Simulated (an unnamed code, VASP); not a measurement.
# Te2W: VASP beside the unnamed code, part 2 of 2

Aim: how closely do two programs agree when they are given the same cell, functional and k mesh? Of the first pair: The structure shown is the start of the unnamed-code relaxation below; VASP solves that cell, so the two are compared at the walk's first step.

VASP 6.6.1 and the unnamed code.

So far: The structure; the unnamed code: relaxation, PBEsol; VASP: single point, PBEsol, start cell, pair 1.

**3. VASP: single point, PBEsol, start cell, pair 1 (continued)**

Level of this step: PBEsol, no spin polarisation; plane waves and PAW (W, Te) (VASP).

Numbers of over 12 decimals in the logs are rounded to 6 here.

Parts of OUTCAR (step 3):

```text
ion  position               nearest neighbor table
   1  0.000  0.000  0.317-   2 2.84   2 2.84   2 2.84   3 2.84   3 2.84   3 2.84
   2  0.333  0.667  0.372-   1 2.84   1 2.84   1 2.84
   3  0.667  0.333  0.262-   1 2.84   1 2.84   1 2.84

  LATTYP: Found a hexagonal cell.
 ALAT       =     3.9760000000
 C/A-ratio  =     7.6681556841

 Subroutine GETGRP returns: Found 12 space group operations
 (whereof  6 operations were pure point group operations)

The static configuration has the point symmetry C_3v.
 The point group associated with its full space group is D_3d.

 Found      7 irreducible k-points:

   k-points           NKPTS =      7   k-points in BZ     NKDIM =      7   number of bands    NBANDS=     15

   dimension x,y,z NGX =    30 NGY =   30 NGZ =  240
   dimension x,y,z NGXF=    60 NGYF=   60 NGZF=  480

   ENCUT  =  520.0 eV  38.22 Ry    6.18 a.u.   7.39  7.39 56.69*2*pi/ulx,y,z

   NELECT =      18.0000    total number of electrons

 k-points in reciprocal lattice and weights: Automatic mesh
   0.00000000  0.00000000  0.00000000       0.028
   0.16666667  0.00000000  0.00000000       0.167
   0.33333333  0.00000000  0.00000000       0.167
   0.50000000  0.00000000  0.00000000       0.083
   0.16666667  0.16666667  0.00000000       0.167
   0.33333333  0.16666667  0.00000000       0.333
   0.33333333  0.33333333  0.00000000       0.056

 dipolmoment           0.000000      0.000000      0.000010 electrons x Angstroem

 average (electrostatic) potential at core
       1 -48.5158       2 -96.7372       3 -96.7373

 E-fermi :  -2.4668

 k-point     1 :       0.0000    0.0000    0.0000
  band No.  band energies     occupation
    ...
      5      -5.5032      2.00000
      6      -3.8982      2.00000
      7      -3.0948      2.00000
      8      -3.0948      2.00000
      9      -2.5519      1.97192
     10      -2.3856      0.03379
     11      -2.3856      0.03378
     12       0.7312      0.00000
     13       0.7312      0.00000
     14       1.1608      0.00000
    ...

 k-point     2 :       0.1667    0.0000    0.0000
  band No.  band energies     occupation
    ...
      5      -5.3908      2.00000
      6      -4.5896      2.00000
      7      -3.7291      2.00000
      8      -3.5344      2.00000
      9      -3.0159      2.00000
     10      -1.9017      0.00000
     11      -1.7624      0.00000
     12      -0.3568      0.00000
     13       0.4505      0.00000
     14       1.8658      0.00000
    ...

 k-point     3 :       0.3333    0.0000    0.0000
  band No.  band energies     occupation
    ...
      5      -5.7626      2.00000
      6      -5.3253      2.00000
      7      -4.1183      2.00000
      8      -4.0467      2.00000
      9      -3.3166      2.00000
     10      -2.0045      0.00000
     11      -1.6866      0.00000
     12       0.0785      0.00000
     13       0.4998      0.00000
     14       1.1896      0.00000
    ...

  Total       -7.4834981     -7.4834981     -2.8909376     -0.0000000      0.0000000      0.0000000
  in kB      -28.7246375    -28.7246375    -11.0965664     -0.0000000      0.0000000      0.0000000
  external PRESSURE =     -22.8486138 kB  Pullay stress =       0.0000000 kB

  energy-cutoff  :      520.00
  volume of cell :      417.41
      direct lattice vectors                 reciprocal lattice vectors
     3.976000000  0.000000000  0.000000000     0.251509054  0.145208820  0.000000000
    -1.988000000  3.443317000  0.000000000     0.000000000  0.290417641  0.000000000
     0.000000000  0.000000000 30.488587000     0.000000000  0.000000000  0.032799159

 POSITION                                       TOTAL-FORCE (eV/Angst)
 -----------------------------------------------------------------------------------
      0.00000      0.00000      9.67215        -0.000000     -0.000000      0.000000
     -0.00000      2.29555     11.34429         0.000000     -0.000000     -0.861132
      1.98800      1.14777      8.00000        -0.000000      0.000000      0.861132
 -----------------------------------------------------------------------------------
    total drift:                               -0.000000      0.000000      0.000555

  FREE ENERGIE OF THE ION-ELECTRON SYSTEM (eV)
  ---------------------------------------------------
  free  energy   TOTEN  =       -19.5697269851 eV

  energy  without entropy=      -19.5692900451  energy(sigma->0) =      -19.56950852

 vacuum level on the upper side and lower side of the slab         2.150         2.150

 total charge
# of ion       s       p       d       tot
------------------------------------------
    1        0.517   0.416   3.875   4.808
    2        1.381   1.921   0.047   3.349
    3        1.381   1.921   0.047   3.349
--------------------------------------------------
tot          3.279   4.259   3.969  11.507

[... 3 further parts left out ...]
```

This run has no spin polarisation, so a moment on W, if there is one, isn't seen. The data set W keeps the semicore shell frozen, which is cheaper and a little less accurate.

**4. Side by side**

Known differences besides the potentials themselves: the unnamed code cuts the interaction across the vacuum, VASP repeats the sheet with a dipole correction (LDIPOL); the data sets hold 46 valence electrons in the unnamed code (on its default PAW (the set named soft_2) files) and 18 in VASP; the cutoff is 420 eV in the unnamed code and 520 eV in VASP; the unnamed code makes its cores anew for this functional, VASP keeps those of its PBE data sets. Total energies have different zeros and are not compared.

Forces (eV/Å; atoms numbered as in POSCAR):

```tsv
atom	unnamed code x, y, z	VASP x, y, z
W1	0.000, 0.000, 0.000	0.000, 0.000, 0.000
Te2	0.000, 0.000, -0.815	0.000, 0.000, -0.861
Te3	0.000, 0.000, 0.815	0.000, 0.000, 0.861
```

The forces differ by 22 meV/Å r.m.s., which is 5.3 % of the r.m.s. force of 0.406 eV/Å (both taken over all components). Where the cell holds vacuum, a pressure given here is an average over it and none of the material.

**5. The unnamed code: relaxation, PBEsol**

This run makes the geometry at which the two programs are then compared.

The structure compared here is the end of the unnamed-code relaxation.

This is the run of step 2 again, met here at its other cell.

**6. VASP: single point, PBEsol, relaxed cell, pair 2**

The same cell, functional, mesh and smearing now go to VASP, with its own data sets.

The input, INCAR:

```
SYSTEM = Te2W
PREC = Accurate
ENCUT = 520
EDIFF = 1E-06
NELM = 120
ISMEAR = -1
SIGMA = 0.02
LREAL = .FALSE.
ALGO = Normal
GGA = PS
NBANDS = 15
LASPH = .TRUE.
LORBIT = 11
LWAVE = .FALSE.
LCHARG = .FALSE.
ISIF = 2
LDIPOL = .TRUE.
IDIPOL = 3
DIPOL = 0.5 0.5 0.317
LVHAR = .TRUE.
GGA_COMPAT = .FALSE.
NELMDL = -8
```

The input, POSCAR:

```
Te2W
1.0
    3.4395565682      0.0000000000      0.0000000000
   -1.7197782841      2.9787433659      0.0000000000
    0.0000000000      0.0000000000     30.4885868975
W Te
1 2
Direct
    0.0000000000      0.0000000000      0.3172382753
    0.3333333333      0.6666666667      0.3784343253
    0.6666666667      0.3333333333      0.2560422253
```

The input, KPOINTS:

```
Automatic mesh
0
Gamma
6 6 1
0 0 0
```

Potentials, in the order of the species: W and Te (PBE family, release 64).

Started as:

```sh
$ mpirun -np 1 vasp_std
```

The program printed:

```text
[banner, memory and clock lines left out]
running    1 mpi-ranks, on    1 nodes
[...]
[... a notice as in an earlier step ...]

 LDA part: xc-table for (Slater+PW92), standard interpolation
 POSCAR, INCAR and KPOINTS ok, starting setup
[...]
entering main loop
       N       E                     dE             d eps       ncg     rms          rms(c)
DAV:   1     0.115422392438E+03    0.11542E+03   -0.53098E+03   210   0.823E+02
DAV:   2    -0.818471170410E+01   -0.12361E+03   -0.11482E+03   357   0.142E+02
DAV:   3    -0.209049815984E+02   -0.12720E+02   -0.12562E+02   287   0.543E+01
DAV:   4    -0.212995071361E+02   -0.39453E+00   -0.39356E+00   298   0.121E+01
[...]
DAV:  25    -0.205514871940E+02   -0.14288E-05   -0.28865E-08   203   0.735E-04    0.574E-04
DAV:  26    -0.205514884675E+02   -0.12734E-05   -0.41820E-08   210   0.958E-04    0.768E-04
DAV:  27    -0.205514888566E+02   -0.38916E-06   -0.56461E-09   203   0.597E-04
   1 F= -.20551489E+02 E0= -.20548825E+02  d E =-.532703E-02
```

Parts of OUTCAR (step 6):

```text
  Total       -0.1773807     -0.1773807     -0.1663477      0.0000000      0.0000000      0.0000000
  in kB       -0.9097960     -0.9097960     -0.8532071      0.0000000      0.0000000      0.0000000
  external PRESSURE =      -0.8909330 kB  Pullay stress =       0.0000000 kB

 POSITION                                       TOTAL-FORCE (eV/Angst)
 -----------------------------------------------------------------------------------
      0.00000      0.00000      9.67215        -0.000000      0.000000     -0.000000
     -0.00000      1.98583     11.53793        -0.000000     -0.000000     -0.041734
      1.71978      0.99291      7.80637         0.000000      0.000000      0.041734
 -----------------------------------------------------------------------------------
    total drift:                               -0.000000      0.000000      0.000001

  FREE ENERGIE OF THE ION-ELECTRON SYSTEM (eV)
  ---------------------------------------------------
  free  energy   TOTEN  =       -20.5514888566 eV

  energy  without entropy=      -20.5461618297  energy(sigma->0) =      -20.54882534

[... 1 part as in an earlier step ...]

[... 2 further parts left out ...]
[key lines of the parts left out:]
E-fermi :  -1.0536
```

**7. Comparison**

What differs besides the data sets and the points named for the pairs above, as far as they apply: the data sets hold 46 valence electrons in the unnamed code (on its default PAW (the set named soft_2) files) and 18 in VASP. Total energies have different zeros and are not compared.

The largest component of a force difference here is 42 meV/Å. Where the cell holds vacuum, a pressure given here is an average over it and none of the material.

**8. Results**

| Item | Value |
| --- | --- |
| r.m.s. force difference (single point, PBEsol, start cell, pair 1) | 5.3 % of the r.m.s. force |
| r.m.s. force difference (single point, PBEsol, relaxed cell, pair 2) | 20 meV/Å |

**Reading.** The r.m.s. force difference is 5.3 % of the r.m.s. force (single point, PBEsol, start cell, pair 1), beyond the 3 % picked in this series as the mark of a large difference. The data sets hold unlike numbers of valence electrons (46 in the unnamed code and 18 in VASP), so part of the differences may come from the potentials. What causes the difference of the single point, PBEsol, start cell, pair 1 pair stays open here. What causes the difference of the single point, PBEsol, relaxed cell, pair 2 pair stays open here. How closely two codes agree says nothing of how well the functional describes the real material.

[Lines on the potential files, build, host, timing and source positions are cut from VASP's logs without a mark.]

[Logs are printed without paths, hosts, clocks, repeated set-up lines and the standing remarks that a program may print on its own settings, such as how far it seeks lower states.]

[Hosts, paths, dates, database ids (printed as entryN), source tags and the programs' standing remarks are cut or masked in the printed files.]

[VASP runs that did not converge can be left out without a line of their own.]
